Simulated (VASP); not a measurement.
Level of theory: PBE GGA, VASP's PBE PAW potentials (set 64) (plane waves; VASP).

Input for VASP

KPOINTS:
```
Regular mesh
0
gamma
  1 1 1
```

### INCAR
```
SYSTEM = Li54
PREC = Normal
ENCUT = 400
EDIFF = 1E-5
NELM = 100
ALGO = Fast
LREAL = Auto
ISMEAR = -1
SIGMA = 0.0517
GGA = PE
LWAVE = .FALSE.
LCHARG = .FALSE.
IBRION = 0
NSW = 200
POTIM = 1.5
ISYM = 0
TEBEG = 600
TEEND = 300
MDALGO = 2
SMASS = 0
ISIF = 2
NELMIN = 4
RANDOM_SEED = 713532 0 0
```

POSCAR:
```
Li54
1
   10.4700000000     0.0000000000     0.0000000000
    0.0000000000    10.4700000000     0.0000000000
    0.0000000000     0.0000000000    10.4700000000
Li
54
Direct
  0.0000000000   0.0000000000   0.0000000000
  0.3333330000   0.0000000000   0.0000000000
  0.6666670000   0.0000000000   0.0000000000
  0.0000000000   0.3333330000   0.0000000000
  0.0000000000   0.0000000000   0.3333330000
  0.1666670000   0.1666670000   0.1666670000
  0.3333330000   0.3333330000   0.0000000000
  0.3333330000   0.0000000000   0.3333330000
  0.5000000000   0.1666670000   0.1666670000
  0.6666670000   0.3333330000   0.0000000000
  0.6666670000   0.0000000000   0.3333330000
  0.8333330000   0.1666670000   0.1666670000
  0.0000000000   0.6666670000   0.0000000000
  0.0000000000   0.3333330000   0.3333330000
  0.1666670000   0.5000000000   0.1666670000
  0.3333330000   0.6666670000   0.0000000000
  0.0000000000   0.0000000000   0.6666670000
  0.1666670000   0.1666670000   0.5000000000
  0.3333330000   0.3333330000   0.3333330000
  0.5000000000   0.5000000000   0.1666670000
  0.6666670000   0.6666670000   0.0000000000
  0.3333330000   0.0000000000   0.6666670000
  0.5000000000   0.1666670000   0.5000000000
  0.6666670000   0.3333330000   0.3333330000
  0.8333330000   0.5000000000   0.1666670000
  0.6666670000   0.0000000000   0.6666670000
  0.8333330000   0.1666670000   0.5000000000
  0.0000000000   0.6666670000   0.3333330000
  0.1666670000   0.8333330000   0.1666670000
  0.0000000000   0.3333330000   0.6666670000
  0.1666670000   0.5000000000   0.5000000000
  0.3333330000   0.6666670000   0.3333330000
  0.5000000000   0.8333330000   0.1666670000
  0.1666670000   0.1666670000   0.8333330000
  0.3333330000   0.3333330000   0.6666670000
  0.5000000000   0.5000000000   0.5000000000
  0.6666670000   0.6666670000   0.3333330000
  0.8333330000   0.8333330000   0.1666670000
  0.5000000000   0.1666670000   0.8333330000
  0.6666670000   0.3333330000   0.6666670000
  0.8333330000   0.5000000000   0.5000000000
  0.8333330000   0.1666670000   0.8333330000
  0.0000000000   0.6666670000   0.6666670000
  0.1666670000   0.8333330000   0.5000000000
  0.1666670000   0.5000000000   0.8333330000
  0.3333330000   0.6666670000   0.6666670000
  0.5000000000   0.8333330000   0.5000000000
  0.5000000000   0.5000000000   0.8333330000
  0.6666670000   0.6666670000   0.6666670000
  0.8333330000   0.8333330000   0.5000000000
  0.8333330000   0.5000000000   0.8333330000
  0.1666670000   0.8333330000   0.8333330000
  0.5000000000   0.8333330000   0.8333330000
  0.8333330000   0.8333330000   0.8333330000
```

POTCAR, in this order: Li (PBE.64 set). Program: vasp_gam.

The resulting files:

**OSZICAR**
```
...
       N       E                     dE             d eps       ncg     rms          rms(c)
DAV:   1    -0.102499568729E+03   -0.27296E-01   -0.82834E-04   120   0.110E-01    0.959E-04
RMM:   2    -0.102499572122E+03   -0.33932E-05   -0.34115E-05   107   0.194E-02    0.696E-04
RMM:   3    -0.102499572631E+03   -0.50948E-06   -0.51627E-06    62   0.693E-03    0.592E-04
RMM:   4    -0.102499572739E+03   -0.10815E-06   -0.11165E-06    59   0.295E-03
    186 T=   339. E= -.10085672E+03 F= -.10249957E+03 E0= -.10249659E+03  EK= 0.23198E+01 SP= -.74E+00 SK= 0.61E-01
       N       E                     dE             d eps       ncg     rms          rms(c)
DAV:   1    -0.102530252053E+03   -0.30679E-01   -0.86248E-04   136   0.109E-01    0.918E-04
RMM:   2    -0.102530255616E+03   -0.35628E-05   -0.35912E-05   108   0.191E-02    0.792E-04
RMM:   3    -0.102530256207E+03   -0.59096E-06   -0.59788E-06    61   0.706E-03    0.715E-04
RMM:   4    -0.102530256329E+03   -0.12161E-06   -0.13124E-06    58   0.303E-03
    187 T=   334. E= -.10085362E+03 F= -.10253026E+03 E0= -.10252725E+03  EK= 0.22874E+01 SP= -.67E+00 SK= 0.64E-01
       N       E                     dE             d eps       ncg     rms          rms(c)
DAV:   1    -0.102563478367E+03   -0.33222E-01   -0.91453E-04   120   0.108E-01    0.113E-03
RMM:   2    -0.102563482338E+03   -0.39716E-05   -0.39910E-05   109   0.191E-02    0.855E-04
RMM:   3    -0.102563482987E+03   -0.64903E-06   -0.66005E-06    63   0.702E-03    0.694E-04
RMM:   4    -0.102563483113E+03   -0.12554E-06   -0.12802E-06    59   0.307E-03
    188 T=   329. E= -.10085078E+03 F= -.10256348E+03 E0= -.10256046E+03  EK= 0.22570E+01 SP= -.61E+00 SK= 0.66E-01
       N       E                     dE             d eps       ncg     rms          rms(c)
DAV:   1    -0.102598572040E+03   -0.35089E-01   -0.97952E-04   136   0.107E-01    0.884E-04
RMM:   2    -0.102598575184E+03   -0.31441E-05   -0.31590E-05   107   0.185E-02    0.626E-04
RMM:   3    -0.102598575688E+03   -0.50392E-06   -0.50187E-06    62   0.682E-03    0.544E-04
RMM:   4    -0.102598575792E+03   -0.10419E-06   -0.10634E-06    58   0.288E-03
    189 T=   325. E= -.10084815E+03 F= -.10259858E+03 E0= -.10259554E+03  EK= 0.22284E+01 SP= -.55E+00 SK= 0.68E-01
       N       E                     dE             d eps       ncg     rms          rms(c)
DAV:   1    -0.102635091584E+03   -0.36516E-01   -0.10525E-03   136   0.107E-01    0.993E-04
RMM:   2    -0.102635095086E+03   -0.35024E-05   -0.35371E-05   107   0.183E-02    0.785E-04
RMM:   3    -0.102635095625E+03   -0.53848E-06   -0.54329E-06    63   0.681E-03    0.677E-04
RMM:   4    -0.102635095742E+03   -0.11782E-06   -0.12293E-06    57   0.299E-03
    190 T=   321. E= -.10084590E+03 F= -.10263510E+03 E0= -.10263205E+03  EK= 0.22012E+01 SP= -.48E+00 SK= 0.69E-01
       N       E                     dE             d eps       ncg     rms          rms(c)
DAV:   1    -0.102672125025E+03   -0.37029E-01   -0.11416E-03   160   0.107E-01    0.994E-04
RMM:   2    -0.102672129152E+03   -0.41272E-05   -0.41315E-05   107   0.192E-02    0.735E-04
RMM:   3    -0.102672129756E+03   -0.60441E-06   -0.60088E-06    60   0.715E-03    0.603E-04
RMM:   4    -0.102672129897E+03   -0.14060E-06   -0.13893E-06    56   0.320E-03
    191 T=   317. E= -.10084386E+03 F= -.10267213E+03 E0= -.10266908E+03  EK= 0.21748E+01 SP= -.42E+00 SK= 0.70E-01
       N       E                     dE             d eps       ncg     rms          rms(c)
DAV:   1    -0.102709051040E+03   -0.36921E-01   -0.11743E-03   152   0.107E-01    0.971E-04
RMM:   2    -0.102709055281E+03   -0.42414E-05   -0.42548E-05   106   0.182E-02    0.701E-04
RMM:   3    -0.102709055947E+03   -0.66534E-06   -0.66432E-06    57   0.691E-03    0.608E-04
RMM:   4    -0.102709056096E+03   -0.14970E-06   -0.15418E-06    56   0.313E-03
    192 T=   314. E= -.10084217E+03 F= -.10270906E+03 E0= -.10270601E+03  EK= 0.21487E+01 SP= -.35E+00 SK= 0.71E-01
       N       E                     dE             d eps       ncg     rms          rms(c)
DAV:   1    -0.102745115563E+03   -0.36060E-01   -0.11882E-03   112   0.107E-01    0.980E-04
RMM:   2    -0.102745119399E+03   -0.38360E-05   -0.38436E-05   106   0.180E-02    0.822E-04
RMM:   3    -0.102745120085E+03   -0.68578E-06   -0.69182E-06    60   0.695E-03    0.720E-04
RMM:   4    -0.102745120232E+03   -0.14779E-06   -0.15515E-06    57   0.311E-03
    193 T=   310. E= -.10084077E+03 F= -.10274512E+03 E0= -.10274209E+03  EK= 0.21224E+01 SP= -.29E+00 SK= 0.71E-01
       N       E                     dE             d eps       ncg     rms          rms(c)
DAV:   1    -0.102780051009E+03   -0.34931E-01   -0.11823E-03   128   0.108E-01    0.904E-04
RMM:   2    -0.102780054064E+03   -0.30553E-05   -0.30754E-05   105   0.173E-02    0.700E-04
RMM:   3    -0.102780054609E+03   -0.54471E-06   -0.55063E-06    58   0.655E-03    0.591E-04
RMM:   4    -0.102780054722E+03   -0.11339E-06   -0.11856E-06    56   0.290E-03
    194 T=   306. E= -.10083967E+03 F= -.10278005E+03 E0= -.10277706E+03  EK= 0.20959E+01 SP= -.23E+00 SK= 0.70E-01
       N       E                     dE             d eps       ncg     rms          rms(c)
DAV:   1    -0.102813526036E+03   -0.33471E-01   -0.11689E-03    96   0.108E-01    0.871E-04
RMM:   2    -0.102813528846E+03   -0.28101E-05   -0.28183E-05   104   0.171E-02    0.646E-04
RMM:   3    -0.102813529343E+03   -0.49729E-06   -0.49890E-06    65   0.649E-03    0.553E-04
RMM:   4    -0.102813529443E+03   -0.99652E-07   -0.10038E-06    58   0.276E-03
    195 T=   302. E= -.10083882E+03 F= -.10281353E+03 E0= -.10281057E+03  EK= 0.20690E+01 SP= -.16E+00 SK= 0.69E-01
       N       E                     dE             d eps       ncg     rms          rms(c)
DAV:   1    -0.102845181550E+03   -0.31652E-01   -0.11432E-03   112   0.108E-01    0.908E-04
RMM:   2    -0.102845184281E+03   -0.27304E-05   -0.27437E-05   104   0.169E-02    0.730E-04
RMM:   3    -0.102845184737E+03   -0.45595E-06   -0.46441E-06    64   0.643E-03    0.631E-04
RMM:   4    -0.102845184831E+03   -0.94466E-07   -0.97330E-07    57   0.274E-03
    196 T=   298. E= -.10083823E+03 F= -.10284518E+03 E0= -.10284228E+03  EK= 0.20416E+01 SP= -.10E+00 SK= 0.68E-01
       N       E                     dE             d eps       ncg     rms          rms(c)
DAV:   1    -0.102874940771E+03   -0.29756E-01   -0.11145E-03   112   0.108E-01    0.857E-04
RMM:   2    -0.102874943390E+03   -0.26185E-05   -0.26494E-05   100   0.163E-02    0.657E-04
RMM:   3    -0.102874943832E+03   -0.44231E-06   -0.44868E-06    62   0.600E-03    0.519E-04
RMM:   4    -0.102874943925E+03   -0.93390E-07   -0.97148E-07    57   0.267E-03
    197 T=   294. E= -.10083800E+03 F= -.10287494E+03 E0= -.10287210E+03  EK= 0.20137E+01 SP= -.43E-01 SK= 0.66E-01
       N       E                     dE             d eps       ncg     rms          rms(c)
DAV:   1    -0.102902805908E+03   -0.27862E-01   -0.10810E-03    80   0.108E-01    0.790E-04
RMM:   2    -0.102902808304E+03   -0.23962E-05   -0.24109E-05    99   0.160E-02    0.661E-04
RMM:   3    -0.102902808682E+03   -0.37800E-06   -0.38785E-06    62   0.596E-03    0.554E-04
RMM:   4    -0.102902808757E+03   -0.75385E-07   -0.81113E-07    58   0.255E-03
    198 T=   290. E= -.10083806E+03 F= -.10290281E+03 E0= -.10290004E+03  EK= 0.19857E+01 SP= 0.15E-01 SK= 0.64E-01
       N       E                     dE             d eps       ncg     rms          rms(c)
DAV:   1    -0.102928893380E+03   -0.26085E-01   -0.10422E-03   112   0.109E-01    0.930E-04
RMM:   2    -0.102928895899E+03   -0.25185E-05   -0.25632E-05   100   0.159E-02    0.671E-04
RMM:   3    -0.102928896339E+03   -0.44035E-06   -0.45229E-06    63   0.588E-03    0.507E-04
RMM:   4    -0.102928896431E+03   -0.91898E-07   -0.97545E-07    57   0.266E-03
    199 T=   286. E= -.10083840E+03 F= -.10292890E+03 E0= -.10292621E+03  EK= 0.19578E+01 SP= 0.72E-01 SK= 0.61E-01
       N       E                     dE             d eps       ncg     rms          rms(c)
DAV:   1    -0.102953167254E+03   -0.24271E-01   -0.10026E-03   104   0.109E-01    0.720E-04
RMM:   2    -0.102953169718E+03   -0.24643E-05   -0.24680E-05    96   0.156E-02    0.589E-04
RMM:   3    -0.102953170119E+03   -0.40140E-06   -0.41058E-06    64   0.564E-03    0.490E-04
RMM:   4    -0.102953170206E+03   -0.87212E-07   -0.89471E-07    58   0.256E-03
    200 T=   282. E= -.10083898E+03 F= -.10295317E+03 E0= -.10295058E+03  EK= 0.19301E+01 SP= 0.13E+00 SK= 0.58E-01
```

OUTCAR:
```
------------------------ aborting loop because EDIFF is reached ----------------------------------------
  FORCE on cell =-STRESS in cart. coord.  units (eV):
  Direction    XX          YY          ZZ          XY          YZ          ZX
  --------------------------------------------------------------------------------------
  Total       -4.0473500     -2.5445940     -0.6964656      0.3768035      1.1103306     -0.6239407
  in kB       -5.6499069     -3.5521316     -0.9722327      0.5259996      1.5499685     -0.8709913
  external PRESSURE =      -3.3914237 kB  Pullay stress =       0.0000000 kB
  kinetic pressure (ideal gas correction) =      1.81 kB
  total pressure  =     -1.58 kB
  Total+kin.    -3.740      -1.649       0.647       0.504       1.687      -0.547
  volume of cell :     1147.73
      direct lattice vectors                 reciprocal lattice vectors
    10.470000000  0.000000000  0.000000000     0.095510984  0.000000000  0.000000000
     0.000000000 10.470000000  0.000000000     0.000000000  0.095510984  0.000000000
     0.000000000  0.000000000 10.470000000     0.000000000  0.000000000  0.095510984
 POSITION                                       TOTAL-FORCE (eV/Angst)
 -----------------------------------------------------------------------------------
     10.28044      0.28907     10.32806         0.115274     -0.220501     -0.112121
      3.04068      0.04924      9.76042         0.029972     -0.374049      0.283834
      7.14024     10.26256      0.15665         0.091512     -0.057375      0.141584
     10.18729      3.24114     10.18416        -0.072155     -0.163652     -0.049759
      0.76043      0.60082      4.33028        -0.314395      0.256245      0.046663
      1.82310      2.41082      1.48723        -0.202358     -0.325716      0.117090
      3.72885      3.14598     10.17970         0.294610      0.012533      0.119901
      3.40450      0.15942      4.20169         0.291875     -0.052143     -0.029620
      4.51516      0.87231      1.74424         0.074032      0.174531     -0.364436
      7.11736      2.55688     10.23346         0.070175      0.258216      0.057114
      6.65016      0.36968      3.47731         0.177922      0.065513      0.055522
      9.32934      1.24919      2.24157        -0.261571      0.103959      0.039089
     10.24932      7.75106      0.89083        -0.009516     -0.018939     -0.331747
      0.37042      3.53169      3.88528         0.120867      0.263295     -0.269536
      1.37197      5.29600      1.17813        -0.148952     -0.127068      0.018139
      3.02551      7.49644      0.34005         0.255172     -0.084613     -0.145908
      0.60383     10.15212      7.09830        -0.028793      0.057279      0.006712
      2.40368      2.28571      5.88019        -0.229193     -0.144466      0.084215
      3.61266      3.03256      3.51741         0.156319      0.271309      0.146296
      4.40095      5.15879      1.64823         0.013683     -0.050134     -0.131525
      6.94252      6.83852      0.08100         0.535161      0.159826      0.303416
      3.58335     10.25676      6.86772        -0.068820     -0.063317      0.039185
      5.96322      2.27352      5.77797        -0.308539     -0.028469     -0.322031
      6.51428      3.32963      2.60473         0.007554     -0.099955      0.181012
      8.71797      4.69906      1.53954         0.014152      0.149304      0.184944
      6.62426     10.07298      6.59702         0.235304     -0.067224     -0.066290
      8.60063      2.64763      5.18356        -0.065927     -0.371617     -0.211524
     10.24182      6.60804      3.48758         0.138225      0.050014     -0.050696
      1.68358      9.48224      2.23220        -0.066644      0.033042     -0.205821
     10.40350      3.68811      7.05055         0.082407      0.232976     -0.059802
      2.15347      5.31481      5.59202        -0.021876     -0.111774      0.023122
      2.65528      6.78140      3.15432         0.428973      0.072676      0.138495
      5.14725      8.59396      1.64619        -0.115583      0.065900     -0.061847
      1.74089      1.97268      8.62038        -0.144087      0.049703     -0.192366
      4.11887      3.66277      7.30601         0.003219      0.224541      0.135449
      5.24687      5.41711      5.18336        -0.025772     -0.342699     -0.057690
      6.42080      6.48727      2.97661         0.206862     -0.102353     -0.064683
      8.16843      8.47303      2.38493        -0.075868      0.206253     -0.105166
      5.31850      1.28958      8.44314         0.096913      0.037605      0.178010
      7.25254      4.08316      7.64998         0.111969      0.086290     -0.015817
      8.35182      5.37073      4.67288        -0.181639     -0.183280      0.184326
      9.02981      1.50658      7.86262        -0.422823     -0.199012      0.122147
     10.25264      6.63317      6.70493        -0.029055      0.105778     -0.151791
      1.52723      8.31961      5.10447         0.228552      0.105208      0.158008
      1.86415      4.96262      8.91228         0.151630      0.145777     -0.141528
      4.06647      7.40494      6.79244        -0.225806     -0.131786      0.235874
      5.25313      8.53610      4.45630         0.002595     -0.086160      0.144254
      5.30825      5.55293      9.25999        -0.371407     -0.200268     -0.255363
      7.34832      6.99128      6.78148        -0.240197      0.076365      0.024862
      9.16147      9.15424      4.79546        -0.205153      0.022908      0.301167
      9.28057      5.71610      9.18797        -0.064546      0.131966      0.016100
      1.37642      7.92295      8.75015        -0.056032      0.133537     -0.160145
      5.43589      8.58665      9.01081        -0.113274      0.176312     -0.095868
      8.62491      8.91335      8.49120         0.139360     -0.135451      0.162199
 -----------------------------------------------------------------------------------
    total drift:                                0.004306     -0.013163     -0.004350
  FREE ENERGIE OF THE ION-ELECTRON SYSTEM (eV)
  ---------------------------------------------------
  free  energy   TOTEN  =      -102.9531702064 eV

  energy  without entropy=     -102.9479806059  energy(sigma->0) =     -102.95057541
  ENERGY OF THE ELECTRON-ION-THERMOSTAT SYSTEM (eV)
  ---------------------------------------------------
% ion-electron   TOTEN  =      -102.953170  see above
  kinetic energy EKIN   =         1.930141
  kin. lattice  EKIN_LAT=         0.000000  (temperature  281.74 K)
  nose potential ES     =         0.126216
  nose kinetic   EPS    =         0.057835
  ---------------------------------------------------
  total energy   ETOTAL =      -100.838978 eV
```
(Selected blocks of OUTCAR.)

CONTCAR:
```
Li54
   1.00000000000000
    10.4700000000000006    0.0000000000000000    0.0000000000000000
     0.0000000000000000   10.4700000000000006    0.0000000000000000
     0.0000000000000000    0.0000000000000000   10.4700000000000006
  Li
    54
Direct
    -0.0181051714374589    0.0276093085998651   -0.0135564645000252
     0.2904179449947197    0.0047034300829085   -0.0677726879321969
     0.6819717472150053   -0.0198131973513818    0.0149622234376913
    -0.0270020312044221    0.3095647638298650   -0.0273006423252601
     0.0726294064154776    0.0573846140186516    0.4135888334632357
     0.1741258885243081    0.2302600225284839    0.1420465657106956
     0.3561465714733651    0.3004754614498064   -0.0277265321389938
     0.3251667036181320    0.0152260971721144    0.4013077596828277
     0.4312471421782048    0.0833155385520670    0.1665941701652496
     0.6797855951937870    0.2442097447088296   -0.0225923582614939
     0.6351634977277602    0.0353084535380087    0.3321214614648523
     0.8910544521445773    0.1193117217526781    0.2140949138834655
    -0.0210770320306332    0.7403111286729974    0.0850836462937940
     0.0353788357297703    0.3373154550384300    0.3710873046590021
     0.1310382185959273    0.5058262504319249    0.1125247665886193
     0.2889694795510303    0.7159928220592723    0.0324788030642043
     0.0576724819206365   -0.0303613598626630    0.6779658438707810
     0.2295779875603687    0.2183100320047733    0.5616227531970999
     0.3450488208944363    0.2896425874103348    0.3359510480515913
     0.4203387479785744    0.4927208893646955    0.1574236327297074
     0.6630872537524304    0.6531540526971973    0.0077360974268190
     0.3422493808296952   -0.0203668433120737    0.6559429076640381
     0.5695525874212933    0.2171461080568620    0.5518596701546945
     0.6221851518726730    0.3180161773310641    0.2487801844182359
     0.8326617765679719    0.4488119389584797    0.1470431312994596
     0.6326892719584228   -0.0379200985690623    0.6300881243928049
     0.8214549396500131    0.2528775127144822    0.4950868025933202
    -0.0217940619338337    0.6311402407005967    0.3331023619262491
     0.1608005598133561    0.9056579481216447    0.2131998543747499
    -0.0063517281331888    0.3522553309876484    0.6734052253880359
     0.2056804485855490    0.5076224404071971    0.5340995110037706
     0.2536085372171298    0.6476986234205517    0.3012719571428921
     0.4916192607339786    0.8208171465229590    0.1572290517811419
     0.1662744312461944    0.1884129162174293    0.8233411451677589
     0.3933975762910045    0.3498350541879991    0.6978043658860963
     0.5011337145771922    0.5173935812662653    0.4950679179662467
     0.6132564834182249    0.6196060080866995    0.2842987661025982
     0.7801744321147012    0.8092675384957700    0.2277867443345358
     0.5079747489420260    0.1231691363021643    0.8064127198983836
     0.6926971772331461    0.3899864816394150    0.7306575655129535
     0.7976908105053747    0.5129640727888066    0.4463113768972709
     0.8624460317759026    0.1438948127338317    0.7509665095593413
    -0.0207602536374341    0.6335410348418525    0.6403944737302845
     0.1458668644520929    0.7946139673878930    0.4875330794000275
     0.1780472560679463    0.4739846340091659    0.8512205390735872
     0.3883922617684670    0.7072532596550094    0.6487530192676467
     0.5017318758817738    0.8152914512552782    0.4256252720134557
     0.5069963907114705    0.5303662448475813    0.8844303300546641
     0.7018457109336058    0.6677443120383635    0.6477061816242814
     0.8750209800583659    0.8743299985079904    0.4580186704914169
     0.8863964971701133    0.5459503396661505    0.8775515955520992
     0.1314637000549687    0.7567285234819427    0.8357351513578385
     0.5191871162132659    0.8201190211584640    0.8606316047015931
     0.8237735288425378    0.8513232693927191    0.8110030507368582
```

The Γ point alone is too coarse for a metal in a cell of 54 atoms, so energies, forces and stress carry a k-point error. The 200 steps of 1.5 fs are also too few for equilibrium averages.

The cell is a supercell, built from Li (bcc). Its lattice is the typed one, not relaxed at this level.
